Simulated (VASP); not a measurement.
```xyz
2
Lattice="4.6688 0.0000 0.0000 0.0000 4.6688 0.0000 0.0000 0.0000 4.6688" Properties=species:S:1:pos:R:3 pbc="T T T"
Cs     0.0000     0.0000     0.0000
I      2.3344     2.3344     2.3344
```

All values below come from PBE GGA, VASP's PBE PAW potentials (set 64) (plane waves; VASP 6.6.1). Settings: 480 eV cut-off, 6×6×6 Γ-centred mesh, Gaussian smearing of 0.050 eV, potentials Cs_sv I.

Unless said otherwise, spin-orbit coupling is left out, though it shifts the bands of the heavy elements here.

Each row applies one change to this cell, which was relaxed at other settings and keeps the small stress of the first row; at a fixed cut-off the stress holds a Pulay part, so it need not integrate to ΔE exactly. Stress is in GPa, positive when the cell is compressed; gaps are those on the k-mesh, and 0.00 means metallic.

```csv
change,ΔE (meV/atom),σxx,σyy,σzz,"largest shear component, with its sign (GPa)",largest force (eV/Å),gap (eV)
none,0.0,0.01,0.01,0.01,0.00,0.000,3.67
atom 1 (Cs) moved by 0.075 Å along x,0.7,0.02,0.03,0.03,0.00,0.039,3.67
isotropic strain of -2.0 %,6.5,0.71,0.71,0.71,0.00,0.000,3.86
biaxial strain of -3.0 % in the yz plane,8.2,0.35,0.89,0.89,0.00,0.000,3.79
biaxial strain of -3.0 % in the xz plane,8.2,0.89,0.35,0.89,0.00,0.000,3.79
atom 2 (I) moved by 0.100 Å along x,1.3,0.03,0.04,0.04,0.00,0.052,3.67
shear strain γ_yz = +4.0 %,1.0,0.04,0.04,0.04,-0.16,0.000,3.67
atom 1 (Cs) moved by -0.050 Å along x,0.3,0.01,0.02,0.02,0.00,0.026,3.67
uniaxial strain of +4.0 % along z,4.9,-0.13,-0.13,-0.77,0.00,0.000,3.49
```

Failed runs are left out, and for metals the shear rows, which the mesh's noise covers.

The compound is CsI in the CsCl type structure.
